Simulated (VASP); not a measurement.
Method: PBEsol GGA, VASP's PBE PAW potentials (set 64) (plane waves; VASP).

Gaps are without spin-orbit coupling.

volume per atom: 26.17 Å³/atom
band gap (over mesh and band path): 2.52 eV
smallest direct gap (over mesh and band path): 2.52 eV
Hill bulk modulus: 47.8 GPa
Hill shear modulus: 15.1 GPa

### Question
Which relaxed crystal gives these values?
A. HgBr, I4/mmm (139)
B. MgSe, F-43m (216)
C. CdS, P6_3mc (186)
D. GaS, P6_3/mmc (194)

### Answer
B, MgSe, F-43m (216)
